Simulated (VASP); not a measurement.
The cell holds one Cu3Au (L1_2) (100) slab, with vacuum along c, ions free to move until forces fall under 0.03 eV/Å, no reconstruction beyond this cell, dipole correction on.

Given:

```
AuCu3
1.0
    3.78015     0.00000     0.00000
    0.00000     3.78015     0.00000
    0.00000     0.00000    26.46105
Cu Au
9 3
Direct
  0.50000   0.50000   0.32468
  0.00000   0.50000   0.39199
  0.50000   0.00000   0.39199
  0.50000   0.50000   0.46365
  0.00000   0.50000   0.53608
  0.50000   0.00000   0.53608
  0.50000   0.50000   0.60828
  0.00000   0.50000   0.67739
  0.50000   0.00000   0.67739
  0.00000   0.00000   0.32014
  0.00000   0.00000   0.46460
  0.00000   0.00000   0.60774
```

Level of theory: PBE GGA, VASP's PBE PAW potentials (set 64) (plane waves; VASP). Settings: 400 eV cut-off, 7×7×1 Γ-centred mesh, first-order Methfessel-Paxton smearing of 0.10 eV, potentials Cu Au.

Slab and bulk use different k-meshes, so the surface energy is good to a few per cent at best. Unless said otherwise, spin-orbit coupling is left out, though it shifts the bands of the heavy elements here.

| Item | Value |
|---|---|
| surface energy (mean of the two faces) | 1.29 J/m^2 |
| work function | 4.47 eV at the top face and 4.81 eV at the bottom face |
| band gap (on the k-mesh) | none (metal, semimetal or under 0.01 eV) |

The cell is a thin slab with vacuum, built from Cu3Au (L1_2): (100) face.
